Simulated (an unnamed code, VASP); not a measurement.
# SnCl (Cl-SnSn-Cl chair, 1 layer): VASP beside the unnamed code, part 2 of 2

Aim: how closely do two programs agree when they are given the same cell, functional and k mesh? Of the first pair: The structure shown is the start of the unnamed-code relaxation below; VASP solves that cell, so the two are compared at the walk's first step.

VASP 6.6.1 and the unnamed code.

So far: The starting structure; the unnamed code: relaxation, PBE; VASP: single point, PBE, start cell, pair 1.

**3. VASP: single point, PBE, start cell, pair 1 (continued)**

Level of this step: PBE; plane waves and PAW (Cl, Sn_d) (VASP).

Numbers of over 12 decimals in the logs are rounded to 6 here.

OUTCAR, selected parts (step 3):

```text
ion  position               nearest neighbor table
   1  0.667  0.333  0.362-   3 2.41
   2  0.333  0.667  0.638-   4 2.41
   3  0.667  0.333  0.478-   1 2.41   4 2.81   4 2.81   4 2.81
   4  0.333  0.667  0.522-   2 2.41   3 2.81   3 2.81   3 2.81

  LATTYP: Found a hexagonal cell.
 ALAT       =     4.5870000000
 C/A-ratio  =     4.5229271855

 Subroutine GETGRP returns: Found 12 space group operations
 (whereof 12 operations were pure point group operations)

The static configuration has the point symmetry D_3d.

 Found      7 irreducible k-points:

   k-points           NKPTS =      7   k-points in BZ     NKDIM =      7   number of bands    NBANDS=     27

   dimension x,y,z NGX =    30 NGY =   30 NGZ =  140
   dimension x,y,z NGXF=    60 NGYF=   60 NGZF=  280

   ENCUT  =  400.0 eV  29.40 Ry    5.42 a.u.   7.48  7.48 33.83*2*pi/ulx,y,z

   NELECT =      42.0000    total number of electrons

 k-points in reciprocal lattice and weights: Automatic mesh
   0.00000000  0.00000000  0.00000000       0.028
   0.16666667  0.00000000  0.00000000       0.167
   0.33333333  0.00000000  0.00000000       0.167
   0.50000000 -0.00000000  0.00000000       0.083
   0.16666667  0.16666667  0.00000000       0.167
   0.33333333  0.16666667  0.00000000       0.333
   0.33333333  0.33333333  0.00000000       0.056

 dipolmoment           0.000000      0.000000     -0.000000 electrons x Angstroem

 average (electrostatic) potential at core
       1 -98.3430       2 -98.3430       3-110.2047       4-110.2047

 E-fermi :  -2.9618

 k-point     1 :       0.0000    0.0000    0.0000
  band No.  band energies     occupation
    ...
     17      -5.5011      2.00000
     18      -5.3306      2.00000
     19      -5.3306      2.00000
     20      -3.0789      1.82466
     21      -3.0789      1.82466
     22      -2.8845      0.35134
     23      -1.8803      0.00000
     24       0.2127      0.00000
     25       0.2127      0.00000
     26       1.7804      0.00000
    ...

 k-point     2 :       0.1667    0.0000    0.0000
  band No.  band energies     occupation
    ...
     17      -5.5844      2.00000
     18      -5.4378      2.00000
     19      -5.3515      2.00000
     20      -4.6730      2.00000
     21      -3.4513      1.99989
     22      -1.9876      0.00000
     23      -1.2109      0.00000
     24       0.4692      0.00000
     25       0.9980      0.00000
     26       2.0422      0.00000
    ...

 k-point     3 :       0.3333    0.0000    0.0000
  band No.  band energies     occupation
    ...
     17      -5.7562      2.00000
     18      -5.6193      2.00000
     19      -5.3978      2.00000
     20      -5.3458      2.00000
     21      -3.9315      2.00000
     22      -1.8195      0.00000
     23      -1.1074      0.00000
     24       0.7773      0.00000
     25       2.3101      0.00000
     26       2.8351      0.00000
    ...

  Total        2.5850193      2.5850199     -3.3101914      0.0000000      0.0000000     -0.0000000
  in kB       10.9556431     10.9556457    -14.0290152      0.0000000      0.0000000     -0.0000000
  external PRESSURE =       2.6274245 kB  Pullay stress =       0.0000000 kB

  energy-cutoff  :      400.00
  volume of cell :      378.04
      direct lattice vectors                 reciprocal lattice vectors
     4.587000000  0.000000000  0.000000000     0.218007412  0.125866623  0.000000000
    -2.293500000  3.972459000  0.000000000     0.000000000  0.251733246  0.000000000
     0.000000000  0.000000000 20.746667000     0.000000000  0.000000000  0.048200513

 POSITION                                       TOTAL-FORCE (eV/Angst)
 -----------------------------------------------------------------------------------
      2.29350      1.32415      7.50000        -0.000000     -0.000000      0.617941
     -0.00000      2.64831     13.24667        -0.000000      0.000000     -0.617941
      2.29350      1.32415      9.91000        -0.000000     -0.000000     -0.330461
     -0.00000      2.64831     10.83667         0.000000      0.000000      0.330461
 -----------------------------------------------------------------------------------
    total drift:                                0.000001      0.000001      0.000000

  FREE ENERGIE OF THE ION-ELECTRON SYSTEM (eV)
  ---------------------------------------------------
  free  energy   TOTEN  =       -13.4471431409 eV

  energy  without entropy=      -13.4441914449  energy(sigma->0) =      -13.44566729

 vacuum level on the upper side and lower side of the slab         3.101         3.101

 total charge
# of ion       s       p       d       tot
------------------------------------------
    1        1.608   3.461   0.000   5.069
    2        1.608   3.461   0.000   5.069
    3        1.156   1.149  10.005  12.309
    4        1.156   1.149  10.005  12.309
--------------------------------------------------
tot          5.529   9.219  20.009  34.757

[... 3 further parts left out ...]
```

**4. Differences**

Known differences besides the potentials themselves: the cutoff is 420 eV in the unnamed code and 400 eV in VASP. Total energies have different zeros and are not compared.

Forces (eV/Å; atoms numbered as in POSCAR):

| atom | unnamed code x, y, z | VASP x, y, z |
| --- | --- | --- |
| Cl1 | 0.000, 0.000, 0.607 | 0.000, 0.000, 0.618 |
| Cl2 | 0.000, 0.000, -0.607 | 0.000, 0.000, -0.618 |
| Sn3 | 0.000, 0.000, -0.325 | 0.000, 0.000, -0.330 |
| Sn4 | 0.000, 0.000, 0.325 | 0.000, 0.000, 0.330 |

The forces differ by 5.0 meV/Å r.m.s., which is 1.7 % of the r.m.s. force of 0.286 eV/Å (both taken over all components). Where the cell holds vacuum, a pressure given here is an average over it and none of the material.

**5. The unnamed code: relaxation, PBE**

This run makes the geometry at which the two programs are then compared.

The structure compared here is the end of the unnamed-code relaxation.

This is the run of step 2 again, met here at its other cell.

**6. VASP: single point, PBE, cell relaxed in part, pair 2**

The same cell, functional, mesh and smearing now go to VASP, with its own data sets.

INCAR reads:

```
SYSTEM = SnCl
PREC = Accurate
ENCUT = 500
EDIFF = 1E-06
NELM = 120
ISMEAR = -1
SIGMA = 0.05
LREAL = .FALSE.
ALGO = Normal
GGA = PE
NBANDS = 27
LORBIT = 11
LWAVE = .FALSE.
LCHARG = .FALSE.
ISIF = 2
LDIPOL = .TRUE.
IDIPOL = 3
DIPOL = 0.5 0.5 0.5
LVHAR = .TRUE.
LASPH = .TRUE.
GGA_COMPAT = .FALSE.
NELMDL = -8
```

POSCAR reads:

```
SnCl
1.0
    4.9508738693      0.0000000000      0.0000000000
   -2.4754369346      4.2875825417      0.0000000000
    0.0000000000      0.0000000000     20.7466666667
Cl Sn
2 2
Direct
    0.6666666666      0.3333333332      0.3695050002
    0.3333333332      0.6666666666      0.6304950068
    0.6666666666      0.3333333332      0.4841139526
    0.3333333332      0.6666666666      0.5158860544
```

KPOINTS reads:

```
Automatic mesh
0
Gamma
6 6 1
0 0 0
```

PAW data sets: Cl and Sn_d (PBE family, release 64).

On the command line:

```sh
$ mpirun -np 1 vasp_std
```

What it wrote:

```text
[... set-up lines as in an earlier step ...]
 entering main loop
       N       E                     dE             d eps       ncg     rms          rms(c)
DAV:   1     0.339065717888E+03    0.33907E+03   -0.17871E+04   442   0.124E+03
DAV:   2     0.368083408901E+02   -0.30226E+03   -0.29819E+03   449   0.282E+02
DAV:   3    -0.124137223067E+02   -0.49222E+02   -0.48891E+02   465   0.126E+02
DAV:   4    -0.143241987032E+02   -0.19105E+01   -0.19051E+01   451   0.311E+01
[...]
DAV:  22    -0.137097740554E+02   -0.45032E-05   -0.13204E-07   341   0.165E-03    0.559E-04
DAV:  23    -0.137097768671E+02   -0.28117E-05   -0.12575E-07   331   0.163E-03    0.450E-04
DAV:  24    -0.137097768210E+02    0.46044E-07   -0.10046E-08   240   0.685E-04
   1 F= -.13709777E+02 E0= -.13707548E+02  d E =-.445803E-02
```

OUTCAR, selected parts (step 6):

```text
  Total       -0.0504053     -0.0504053     -0.1556314     -0.0000000      0.0000000      0.0000000
  in kB       -0.1833766     -0.1833766     -0.5661937     -0.0000000      0.0000000      0.0000000
  external PRESSURE =      -0.3109823 kB  Pullay stress =       0.0000000 kB

 POSITION                                       TOTAL-FORCE (eV/Angst)
 -----------------------------------------------------------------------------------
      2.47544      1.42919      7.66600        -0.000000      0.000000      0.022195
     -0.00000      2.85839     13.08067        -0.000000     -0.000000     -0.022195
      2.47544      1.42919     10.04375        -0.000000     -0.000000     -0.022008
     -0.00000      2.85839     10.70292         0.000000      0.000000      0.022008
 -----------------------------------------------------------------------------------
    total drift:                                0.000001      0.000001     -0.000296

  FREE ENERGIE OF THE ION-ELECTRON SYSTEM (eV)
  ---------------------------------------------------
  free  energy   TOTEN  =       -13.7097768210 eV

  energy  without entropy=      -13.7053187943  energy(sigma->0) =      -13.70754781

[... 1 part as in an earlier step ...]

[... 2 further parts left out ...]
[key lines of the parts left out:]
E-fermi :  -3.7076
```

**7. Comparison**

What differs besides the data sets and the points named for the pairs above, as far as they apply: the cutoff is 420 eV in the unnamed code and 500 eV in VASP; the unnamed code's pressure holds a Pulay correction, VASP's none. Total energies have different zeros and are not compared.

Both answers:

| quantity | unnamed code | VASP | difference |
| --- | --- | --- | --- |
| pressure (GPa) | 0.00 | -0.03 | +0.03 |
| work function, lower of the two faces (eV) | 6.43 | 6.42 | +0.01 |
| work function, higher of the two faces (eV) | 6.43 | 6.42 | +0.01 |

The largest component of a force difference here is 16 meV/Å. Where the cell holds vacuum, a pressure given here is an average over it and none of the material.

**8. Outcome**

| Item | Value |
| --- | --- |
| r.m.s. force difference (single point, PBE, start cell, pair 1) | 1.7 % of the r.m.s. force |
| difference in work function, lower of the two faces (single point, PBE, cell relaxed in part, pair 2) | 0.012 eV |
| r.m.s. force difference (single point, PBE, cell relaxed in part, pair 2) | 8.9 meV/Å |

**Reading.** The r.m.s. force difference is 8.9 meV/Å (single point, PBE, cell relaxed in part, pair 2), within the 12 meV/Å picked in this series as the mark of a large difference. How closely two codes agree says nothing of how well the functional describes the real material.

[Lines on the potential files, build, host, timing and source positions are cut from VASP's logs without a mark.]

[Logs are printed without paths, hosts, clocks, repeated set-up lines and the standing remarks that a program may print on its own settings, such as how far it seeks lower states.]

[Hosts, paths, dates, database ids (printed as entryN), source tags and the programs' standing remarks are cut or masked in the printed files.]

[VASP runs that did not converge can be left out without a line of their own.]
